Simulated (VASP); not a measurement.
Calculation: PBEsol GGA, VASP's PBE PAW potentials (set 64) (plane waves; VASP).

A VASP calculation is set up with these files.

File POSCAR:
```
SnSe
1
    2.1072097746    -5.7657124951    -0.0000000000
    2.1072097746     5.7657124951     0.0000000000
    0.0000000000     0.0000000000     4.2020275875
Sn Se
2 2
Direct
  0.1229669575   0.8770330425   0.2500000000
  0.8770330425   0.1229669575   0.7500000000
  0.3589071684   0.6410928316   0.2500000000
  0.6410928316   0.3589071684   0.7500000000
```

**INCAR**
```
SYSTEM = SnSe
PREC = Accurate; ENCUT = 400; LREAL = .FALSE.
LASPH = .TRUE.
EDIFF = 1E-7; NELM = 100; ALGO = Normal
LMAXMIX = 4
ISMEAR = -5
GGA = PS
ISIF = 2
LWAVE = .FALSE.; LCHARG = .TRUE.; LORBIT = 11
NEDOS = 601
```

### KPOINTS
```
Automatic mesh
0
G
6 6 6
0 0 0
```

POTCAR, in this order: Sn_d Se (PBE.64 set). Program: vasp_std.

Output

OSZICAR:
```
       N       E                     dE             d eps       ncg     rms          rms(c)
DAV:   1     0.321968827544E+03    0.32197E+03   -0.17413E+04  2520   0.185E+03
DAV:   2     0.200973520148E+02   -0.30187E+03   -0.29889E+03  2696   0.461E+02
DAV:   3    -0.170277005494E+02   -0.37125E+02   -0.36821E+02  3104   0.152E+02
DAV:   4    -0.182564152601E+02   -0.12287E+01   -0.12280E+01  2832   0.313E+01
DAV:   5    -0.182918809223E+02   -0.35466E-01   -0.35461E-01  3424   0.528E+00    0.452E+00
DAV:   6    -0.179555082146E+02    0.33637E+00   -0.98212E-01  3264   0.623E+00    0.283E+00
DAV:   7    -0.179424405121E+02    0.13068E-01   -0.22829E-01  3400   0.248E+00    0.115E+00
DAV:   8    -0.179402965210E+02    0.21440E-02   -0.25369E-02  2984   0.122E+00    0.200E-01
DAV:   9    -0.179400191465E+02    0.27737E-03   -0.35338E-03  3184   0.440E-01    0.663E-02
DAV:  10    -0.179400434196E+02   -0.24273E-04   -0.29572E-04  2896   0.112E-01    0.351E-02
DAV:  11    -0.179400472058E+02   -0.37862E-05   -0.66541E-05  3624   0.592E-02    0.617E-03
DAV:  12    -0.179400460007E+02    0.12051E-05   -0.71952E-06  2864   0.164E-02    0.257E-03
DAV:  13    -0.179400459255E+02    0.75185E-07   -0.69658E-07  2688   0.607E-03
   1 F= -.17940046E+02 E0= -.17940046E+02  d E =0.000000E+00
```

### OUTCAR
```
------------------------ aborting loop because EDIFF is reached ----------------------------------------
  FORCE on cell =-STRESS in cart. coord.  units (eV):
  Direction    XX          YY          ZZ          XY          YZ          ZX
  --------------------------------------------------------------------------------------
  Total       -0.0264611      0.0878225     -0.0019328      0.0000000     -0.0000000      0.0000000
  in kB       -0.4152114      1.3780558     -0.0303280      0.0000000     -0.0000000      0.0000000
  external PRESSURE =       0.3108388 kB  Pullay stress =       0.0000000 kB
  volume of cell :      102.11
      direct lattice vectors                 reciprocal lattice vectors
     2.107209775 -5.765712495  0.000000000     0.237280600 -0.086719551  0.000000000
     2.107209775  5.765712495  0.000000000     0.237280600  0.086719551  0.000000000
     0.000000000  0.000000000  4.202027587     0.000000000  0.000000000  0.237980351
 POSITION                                       TOTAL-FORCE (eV/Angst)
 -----------------------------------------------------------------------------------
      2.10721      4.34773      1.05051         0.000000      0.012084      0.000000
      2.10721     -4.34773      3.15152         0.000000     -0.012084     -0.000000
      2.10721      1.62700      1.05051         0.000000     -0.027649      0.000000
      2.10721     -1.62700      3.15152         0.000000      0.027649      0.000000
 -----------------------------------------------------------------------------------
    total drift:                                0.000000      0.000000     -0.000000
  FREE ENERGIE OF THE ION-ELECTRON SYSTEM (eV)
  ---------------------------------------------------
  free  energy   TOTEN  =       -17.9400459255 eV

  energy  without entropy=      -17.9400459255  energy(sigma->0) =      -17.94004593

 total charge

# of ion       s       p       d       tot
------------------------------------------
    1        1.347   0.735  10.001  12.083
    2        1.347   0.735  10.001  12.083
    3        1.477   2.305   0.028   3.810
    4        1.477   2.305   0.028   3.810
--------------------------------------------------
tot          5.648   6.080  20.058  31.786
```
(Selected blocks of OUTCAR.)

**OUTCAR**
```
 val. band max:        6.0134498386   @ k =   0.5000   0.5000   0.3333

 cond. band min:       6.0604384106   @ k =   0.5000   0.5000   0.0000


 Fermi energy:         6.0251635490

 k-point     1 :       0.0000    0.0000    0.0000
  band No.  band energies     occupation
      1     -15.4798      2.00000
      2     -15.4747      2.00000
      3     -15.4631      2.00000
      4     -15.4602      2.00000
      5     -15.4596      2.00000
      6     -15.4539      2.00000
      7     -15.4285      2.00000
      8     -15.4222      2.00000
      9     -15.4182      2.00000
     10     -15.3859      2.00000
     11      -8.1507      2.00000
     12      -6.5089      2.00000
     13      -0.1092      2.00000
     14       0.2511      2.00000
     15       0.7566      2.00000
     16       2.1688      2.00000
     17       2.6418      2.00000
     18       3.2857      2.00000
     19       4.0727      2.00000
     20       5.1910      2.00000
     21       9.2054      0.00000
     22       9.6240      0.00000
     23       9.9831      0.00000
     24      10.4984      0.00000

 k-point     2 :       0.1667   -0.0000    0.0000
  band No.  band energies     occupation
      1     -15.4775      2.00000
      2     -15.4718      2.00000
      3     -15.4671      2.00000
      4     -15.4622      2.00000
      5     -15.4565      2.00000
      6     -15.4483      2.00000
      7     -15.4298      2.00000
      8     -15.4254      2.00000
      9     -15.4164      2.00000
     10     -15.3872      2.00000
     11      -7.9896      2.00000
     12      -6.5329      2.00000
     13      -0.8454      2.00000
     14      -0.1749      2.00000
     15       0.8643      2.00000
     16       2.4181      2.00000
     17       3.0607      2.00000
     18       4.1830      2.00000
     19       4.2054      2.00000
     20       5.1563      2.00000
     21       8.2545      0.00000
     22       9.3368      0.00000
     23       9.6396      0.00000
     24      10.0212      0.00000
...
```

Unless said otherwise, spin-orbit coupling is left out, though it shifts the bands of the heavy elements here.

The structure comes from a computed database's SnSe entry (Cmcm); how it stands against other phases isn't given here. It was relaxed first, which changed the volume by -7 %.
